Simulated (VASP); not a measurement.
## MgSe (relaxed from the rock salt structure, space group Fm-3m): computed properties

The numbers are results of r2SCAN meta-GGA, VASP's PBE PAW potentials (set 64) (plane waves; VASP), not measurements.

```yaml
space_group: Fm-3m (225)
cell: a = b = c = 5.4614 Å, α = β = γ = 90.00°
volume_per_atom: 20.36 Å³/atom
band gap (over mesh and band path): 2.45 eV
smallest direct gap (over mesh and band path): 3.46 eV
band_edge_character: indirect, Γ to X
density: 4.21 g/cm³
```

```cif
data_Mg4Se4
_chemical_formula_sum 'Mg4 Se4'
_space_group_name_H-M_alt 'Fm-3m'
_space_group_IT_number 225
_space_group_name_Hall '-F 4 2 3'
_cell_length_a 5.46137
_cell_length_b 5.46137
_cell_length_c 5.46137
_cell_angle_alpha 90.000
_cell_angle_beta 90.000
_cell_angle_gamma 90.000
loop_
_atom_site_label
_atom_site_type_symbol
_atom_site_symmetry_multiplicity
_atom_site_Wyckoff_symbol
_atom_site_fract_x
_atom_site_fract_y
_atom_site_fract_z
_atom_site_occupancy
Mg1 Mg 4 a 0.00000 0.00000 0.00000 1
Se1 Se 4 b 0.50000 0.50000 0.50000 1
```
(The calculation used a cell of 2 atoms; values per cell refer to that cell.)

The structure was generated: MgSe was put into the rock salt type (Fm-3m), which need not be its known phase. It was relaxed first, which changed the volume by -9 %. Symmetry was kept, so distortions that lower it aren't found.
